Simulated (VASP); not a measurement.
OSZICAR of a VASP run on AlIn₃As₄ (ordered alloy cell):

**OSZICAR**
```
       N       E                     dE             d eps       ncg     rms          rms(c)
DAV:   1     0.493032479638E+03    0.49303E+03   -0.23183E+04   740   0.142E+03
DAV:   2     0.296149997759E+02   -0.46342E+03   -0.44910E+03   770   0.377E+02
DAV:   3    -0.305475205253E+02   -0.60163E+02   -0.58434E+02   908   0.156E+02
DAV:   4    -0.333779558301E+02   -0.28304E+01   -0.28206E+01   920   0.353E+01
DAV:   5    -0.334895193417E+02   -0.11156E+00   -0.11154E+00  1135   0.666E+00    0.815E+00
DAV:   6    -0.325231950556E+02    0.96632E+00   -0.21314E+00  1000   0.152E+01    0.457E+00
DAV:   7    -0.324545175826E+02    0.68677E-01   -0.95178E-01  1113   0.452E+00    0.136E+00
DAV:   8    -0.324524966320E+02    0.20210E-02   -0.93785E-02  1043   0.285E+00    0.733E-01
DAV:   9    -0.324551297794E+02   -0.26331E-02   -0.14493E-02  1123   0.134E+00    0.218E-01
DAV:  10    -0.324554272992E+02   -0.29752E-03   -0.31437E-03  1076   0.593E-01    0.937E-02
DAV:  11    -0.324557014926E+02   -0.27419E-03   -0.69879E-04   900   0.120E-01    0.637E-02
DAV:  12    -0.324557045899E+02   -0.30973E-05   -0.47723E-05  1131   0.496E-02    0.897E-03
DAV:  13    -0.324557065965E+02   -0.20065E-05   -0.91774E-06   804   0.180E-02    0.565E-03
DAV:  14    -0.324557064691E+02    0.12731E-06   -0.15972E-06   554   0.745E-03
   1 F= -.32455706E+02 E0= -.32455837E+02  d E =-.324557E+02
```

Which electronic solver shows in the log?

It is blocked Davidson (ALGO = Normal, or the opening steps of other solvers). The INCAR had ALGO = Normal.

Can the final energy be trusted as converged?

The calculation finished and met its thresholds. It stopped with EDIFF = 1E-6, NELM = 100, NSW = 60 and EDIFFG = -0.02 after 1 ionic step (PBE GGA, plane waves, VASP's PBE PAW potentials (set 64)).
